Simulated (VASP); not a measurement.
# ErPt3 (Pm-3m) in VASP: single point with PBEsol

Aim: the single point of ErPt3 with PBEsol.

All numbers are computed with VASP 6.6.1; they aren't measurements. Logs are shortened: lines on timing, memory, paths and dates and some standing lists are left out, and cuts for length are marked.

## Step 1: The cell of the first run

The structure is cubic, space group Pm-3m (No. 221). Conventional cell: a = 4.065 Å, b = 4.065 Å, c = 4.065 Å, α = 90.00°, β = 90.00°, γ = 90.00°. Er (site symmetry m-3m) has 12 Pt at 2.87 Å within 3.8 Å. Pt (site symmetry 4/mmm) has 4 Er at 2.87 Å and 8 Pt at 2.87 Å within 3.8 Å.

## Step 2: Single point, PBEsol, collinear spin, ferromagnetic start

Contents of INCAR:

```
  ALGO = Normal
  EDIFF = 1E-6
  ENCUT = 520
  GGA = PS
  ISIF = 2
  ISMEAR = 0
  ISPIN = 2
  LASPH = T
  LCHARG = F
  LMAXMIX = 6
  LORBIT = 11
  LREAL = F
  LWAVE = F
  MAGMOM = 3 0 0 0
  NBANDS = 38
  NELM = 150
  PREC = Accurate
  SIGMA = 0.05
```

Contents of KPOINTS:

```
k-points
0
Gamma
  8 8 8
```

Contents of POSCAR:

```
ErPt3
1.0
    4.0654580510      0.0000000000      0.0000000000
    0.0000000000      4.0654580510      0.0000000000
    0.0000000000      0.0000000000      4.0654580510
Er Pt
1 3
Direct
    0.0000000000      0.0000000000      0.0000000000
    0.0000000000      0.5000000000      0.5000000000
    0.5000000000      0.5000000000      0.0000000000
    0.5000000000      0.0000000000      0.5000000000
```

Potentials or basis: VASP PAW PBE potentials, release 64 (Er, Pt).

Launch:

```bash
$ cat potpaw_PBE.64/Er/POTCAR potpaw_PBE.64/Pt/POTCAR > POTCAR
$ mpirun -np 1 vasp_std > vasp.out
```

OUTCAR:

```text
EDIFF = 1E-6
   ENCUT = 520
   GGA = PS
   ISIF = 2
   ISMEAR = 0
   ISPIN = 2
   LASPH = T
   LORBIT = 11
   LREAL = F
   NELM = 150
   PREC = Accurate

 ion  position               nearest neighbor table
   1  0.000  0.000  0.000-   2 2.87   3 2.87   4 2.87   2 2.87   4 2.87   2 2.87   3 2.87   2 2.87
                             3 2.87   4 2.87   4 2.87   3 2.87
   2  0.000  0.500  0.500-   1 2.87   3 2.87   4 2.87   1 2.87   3 2.87   1 2.87   4 2.87   1 2.87
                             3 2.87   4 2.87   3 2.87   4 2.87
   3  0.500  0.500  0.000-   1 2.87   2 2.87   4 2.87   2 2.87   4 2.87   1 2.87   4 2.87   4 2.87
                             1 2.87   2 2.87   2 2.87   1 2.87
   4  0.500  0.000  0.500-   1 2.87   2 2.87   3 2.87   1 2.87   3 2.87   2 2.87   3 2.87   3 2.87
                             1 2.87   2 2.87   1 2.87   2 2.87

  LATTYP: Found a simple cubic cell.
 ALAT       =     4.0654580510

  Lattice vectors:

 A1 = (   4.0654580510,   0.0000000000,   0.0000000000)
 A2 = (   0.0000000000,   4.0654580510,   0.0000000000)
 A3 = (   0.0000000000,   0.0000000000,   4.0654580510)

Analysis of symmetry for initial positions (statically):
=====================================================================
 Subroutine PRICEL returns:
 Original cell was already a primitive cell.

 Routine SETGRP: Setting up the symmetry group for a
 simple cubic supercell.

 Subroutine GETGRP returns: Found 48 space group operations
 (whereof 48 operations were pure point group operations)
 out of a pool of 48 trial point group operations.

The static configuration has the point symmetry O_h .

Analysis of symmetry for dynamics (positions and initial velocities):
=====================================================================
 Subroutine PRICEL returns:
 Original cell was already a primitive cell.

 Routine SETGRP: Setting up the symmetry group for a
 simple cubic supercell.

 Subroutine GETGRP returns: Found 48 space group operations
 (whereof 48 operations were pure point group operations)
 out of a pool of 48 trial point group operations.

The dynamic configuration has the point symmetry O_h .

Analysis of structural, dynamic, and magnetic symmetry:
=====================================================================
 Subroutine PRICEL returns:
 Original cell was already a primitive cell.

 Routine SETGRP: Setting up the symmetry group for a
 simple cubic supercell.

 Subroutine GETGRP returns: Found 48 space group operations
 (whereof 48 operations were pure point group operations)
 out of a pool of 48 trial point group operations.

The overall configuration has the point symmetry O_h .

 Subroutine INISYM returns: Found 48 space group operations
 (whereof 48 operations are pure point group operations),
 and found     1 'primitive' translations

----------------------------------------------------------------------------------------

                                     Primitive cell

  volume of cell :      67.1937

  direct lattice vectors                    reciprocal lattice vectors
     4.065458051  0.000000000  0.000000000     0.245974743  0.000000000  0.000000000
     0.000000000  4.065458051  0.000000000     0.000000000  0.245974743  0.000000000
     0.000000000  0.000000000  4.065458051     0.000000000  0.000000000  0.245974743

  length of vectors
     4.065458051  4.065458051  4.065458051     0.245974743  0.245974743  0.245974743

  position of ions in fractional coordinates (direct lattice)
     0.000000000  0.000000000  0.000000000
     0.000000000  0.500000000  0.500000000
     0.500000000  0.500000000  0.000000000
     0.500000000  0.000000000  0.500000000

  ion indices of the primitive-cell ions
   primitive index   ion index
                 1           1
                 2           2
                 3           3
                 4           4

----------------------------------------------------------------------------------------

 KPOINTS: k-points

Automatic generation of k-mesh.
 Grid dimensions read from file:
 generate k-points for:    8    8    8

[... 20 lines left out ...]
  0.000000  0.000000  0.000000      1.000000
  0.125000  0.000000  0.000000      6.000000
  0.250000  0.000000  0.000000      6.000000
  0.375000  0.000000  0.000000      6.000000
  0.500000  0.000000  0.000000      3.000000
  0.125000  0.125000  0.000000     12.000000
[... 16 lines left out ...]
  0.375000  0.375000  0.125000     24.000000
  0.500000  0.375000  0.125000     24.000000
 [... further k-points ...]
   k-points           NKPTS =     35   k-points in BZ     NKDIM =     35   number of bands    NBANDS=     38
   number of dos      NEDOS =    301   number of ions     NIONS =      4
   total plane-waves  NPLWV =  27000
   dimension x,y,z NGX =    30 NGY =   30 NGZ =   30
   dimension x,y,z NGXF=    60 NGYF=   60 NGZF=   60
   ions per type =               1   3
   NGX,Y,Z   is equivalent  to a cutoff of  12.27, 12.27, 12.27 a.u.
   NGXF,Y,Z  is equivalent  to a cutoff of  24.54, 24.54, 24.54 a.u.
 SYSTEM =  unknown system
   PREC   = accura    normal or accurate (medium, high low for compatibility)
   ISTART =      0    job   : 0-new  1-cont  2-samecut
   ICHARG =      2    charge: 1-file 2-atom 10-const
   ISPIN  =      2    spin polarized calculation?
   LNONCOLLINEAR =      F non collinear calculations
   LSORBIT =      F    spin-orbit coupling
   LASPH  =      T    aspherical Exc in radial PAW
   ENCUT  =  520.0 eV  38.22 Ry    6.18 a.u.   7.56  7.56  7.56*2*pi/ulx,y,z
   NELM   =    150;   NELMIN=  2; NELMDL= -5     # of ELM steps
   EDIFF  = 0.1E-05   stopping-criterion for ELM
   LREAL  =      F    real-space projection
   EDIFFG = 0.1E-04   stopping-criterion for IOM
   NSW    =      0    number of steps for IOM
   IBRION =     -1    ionic relax: 0-MD 1-quasi-New 2-CG
   NFREE  =      0    steps in history (QN), initial steepest desc. (CG)
   ISIF   =      2    stress and relaxation
   ISYM   =      2    0-nonsym 1-usesym 2-fastsym
   POTIM  = 0.5000    time-step for ionic-motion
   TEBEG  =    0.0;   TEEND  =   0.0 temperature during run
   PSTRESS=    0.0 pullay stress
   NELECT =      52.0000    total number of electrons
   NUPDOWN=      -1.0000    fix difference up-down
   EMIN   =  10.00;   EMAX   =-10.00  energy-range for DOS
   EFERMI =   0.00;   METHOD = LEGACY
   ISMEAR =     0;   SIGMA  =   0.05  broadening in eV -4-tet -1-fermi 0-gaus
   EFERMI_NEDOS =   21; number of points for ismear=-14 and -15
   IALGO  =     38    algorithm
   IMIX   =      4    mixing-type and parameters
     AMIX     =   0.40;   BMIX     =  1.00
     AMIX_MAG =   1.60;   BMIX_MAG =  1.00
  volume/ion in A,a.u.               =      16.80       113.36
  Fermi-wavevector in a.u.,A,eV,Ry     =   1.503026  2.840307 30.736742  2.259087
  Thomas-Fermi vector in A             =   2.614190
   LORBIT       =     11    0 simple, 1 ext, 2 COOP (PROOUT), +10 PAW based schemes
   GGA     = PS    functional components
   LHFCALC =     F    Hartree Fock is set to
   AEXX    =    0.0000 exact exchange contribution
   IVDW    =     0    specifies the selected vdW correction
   LEPSILON=     F    determine dielectric tensor
   LRPA    =     F    only Hartree local field effects (RPA)
 spin polarized calculation
 Gauss-broadening in eV      SIGMA  =   0.05
  energy-cutoff  :      520.00
  volume of cell :       67.19
 maximum number of plane-waves:      1856
   NGX = 15   NGY = 15   NGZ = 15

 number of electron      51.9999961 magnetization       3.0043966

 Free energy of the ion-electron system (eV)
  ---------------------------------------------------
  ext. energy  EPLUGINS =         0.00000000
  ---------------------------------------------------
  free energy    TOTEN  =       -29.76220910 eV

  energy without entropy =      -29.75605134  energy(sigma->0) =      -29.75913022

 E-fermi :   8.1901     XC(G=0): -13.1410

 val. band max:        8.1862405836   @ k =   0.5000   0.1250   0.0000
 cond. band min:       8.1917377459   @ k =   0.2500   0.1250   0.0000
 fundamental gap:      0.0054971623
 Fermi energy:         8.1900874930

 spin component 1

 k-point     1 :       0.0000    0.0000    0.0000
  band No.  band energies     occupation
      1     -40.8230      1.00000
      2     -14.7976      1.00000
      3     -14.7976      1.00000
      4     -14.7976      1.00000
      5      -0.4302      1.00000
      6       2.4282      1.00000
[... 973 lines left out ...]
     37      18.7997      0.00000
     38      19.8355      0.00000

 [... further k-points ...]

 spin component 2

 k-point     1 :       0.0000    0.0000    0.0000
  band No.  band energies     occupation
      1     -39.6072      1.00000
      2     -13.9570      1.00000
      3     -13.9570      1.00000
      4     -13.9570      1.00000
      5      -0.3800      1.00000
      6       2.4696      1.00000
[... 973 lines left out ...]
     37      18.9696      0.00000
     38      19.9855      0.00000

 [... further k-points ...]

------------------------ aborting loop because EDIFF is reached ----------------------------------------

  FORCE on cell =-STRESS in cart. coord.  units (eV):
  Direction    XX          YY          ZZ          XY          YZ          ZX
  --------------------------------------------------------------------------------------
  -------------------------------------------------------------------------------------
  Total       -1.0815355     -1.0815355     -1.0815355      0.0000000      0.0000000      0.0000000
  in kB      -25.7883127    -25.7883127    -25.7883127      0.0000000      0.0000000      0.0000000
  external PRESSURE =     -25.7883127 kB  Pullay stress =       0.0000000 kB

 VOLUME and BASIS-vectors are now :
 -----------------------------------------------------------------------------
  energy-cutoff  :      520.00
  volume of cell :       67.19
      direct lattice vectors                 reciprocal lattice vectors
     4.065458051  0.000000000  0.000000000     0.245974743  0.000000000  0.000000000
     0.000000000  4.065458051  0.000000000     0.000000000  0.245974743  0.000000000
     0.000000000  0.000000000  4.065458051     0.000000000  0.000000000  0.245974743

 POSITION                                       TOTAL-FORCE (eV/Angst)
 -----------------------------------------------------------------------------------
      0.00000      0.00000      0.00000         0.000000      0.000000      0.000000
      0.00000      2.03273      2.03273         0.000000      0.000000      0.000000
      2.03273      2.03273      0.00000         0.000000      0.000000      0.000000
      2.03273      0.00000      2.03273         0.000000      0.000000      0.000000
 -----------------------------------------------------------------------------------
    total drift:                                0.000000      0.000000     -0.000000

  FREE ENERGIE OF THE ION-ELECTRON SYSTEM (eV)
  ---------------------------------------------------
  free  energy   TOTEN  =       -29.7622091019 eV

  energy  without entropy=      -29.7560513410  energy(sigma->0) =      -29.75913022

 total charge

# of ion       s       p       d       f       tot
--------------------------------------------------
    1        2.115   5.818   0.594  11.151  19.678
    2        0.674   0.506   8.091   0.000   9.272
    3        0.674   0.506   8.091   0.000   9.272
    4        0.674   0.506   8.091   0.000   9.272
--------------------------------------------------
tot          4.138   7.336  24.868  11.151  47.493

 magnetization (x)

# of ion       s       p       d       f       tot
--------------------------------------------------
    1        0.003  -0.017   0.029   2.736   2.751
    2        0.000   0.003   0.070   0.000   0.073
    3        0.000   0.003   0.070   0.000   0.073
    4        0.000   0.003   0.070   0.000   0.073
--------------------------------------------------
tot          0.004  -0.010   0.239   2.736   2.970
```

Run time: 14 min. Hardware: 1 thread of Intel Xeon 8259CL, shared host; peak memory 0.31 GiB.

What came out:

- Free energy: -29.7622 eV
- Pressure: -2.6 GPa
- Net moment: 3.00 μB per cell
- Site moments: Er +2.75; Pt +0.07 μB
- Valence electrons inside the program's atomic spheres: Er 19.68; Pt 9.27

Levels at points of the mesh, in eV from the Fermi level:
Spin up:
| k point | band 24 | band 25 | band 26 | band 27 | band 28 | band 29 | band 30 | band 31 | band 32 | band 33 |
| --- | --- | --- | --- | --- | --- | --- | --- | --- | --- | --- |
| (0.00, 0.00, 0.00) | -0.11 | 0.35 | 0.35 | 0.35 | 2.93 | 2.93 | 2.93 | 4.30 | 4.30 | 7.48 |
| (0.50, 0.00, 0.00) | -1.69 | -1.69 | -1.68 | -0.79 | 0.35 | 2.53 | 2.53 | 3.81 | 4.74 | 6.06 |
| (0.50, 0.50, 0.00) | -1.95 | -1.95 | -1.53 | -1.38 | -1.05 | 1.81 | 1.81 | 3.63 | 3.63 | 5.26 |
| (0.50, 0.50, 0.50) | -0.18 | -0.05 | -0.05 | -0.05 | 1.36 | 1.36 | 1.36 | 2.77 | 2.77 | 2.77 |
Spin down:
```tsv
k point	band 21	band 22	band 23	band 24	band 25	band 26	band 27	band 28
(0.00, 0.00, 0.00)	-0.06	-0.01	-0.01	-0.01	0.39	0.39	0.39	3.04
(0.50, 0.00, 0.00)	-0.83	-0.57	-0.57	-0.48	0.18	0.18	0.28	0.39
(0.50, 0.50, 0.00)	-0.97	-0.91	-0.59	-0.56	-0.56	0.10	0.10	0.38
(0.50, 0.50, 0.50)	-0.01	-0.01	-0.01	0.01	0.04	0.04	0.04	1.50
```

Caveat: the magnetic or orbital state may not be the lowest; the PAW data sets were made with another functional, which shifts forces and pressure a little; spin-orbit coupling is left out, which moves the levels of the heavy elements; semilocal functionals describe open f shells poorly, which spoils levels, moments and volumes.
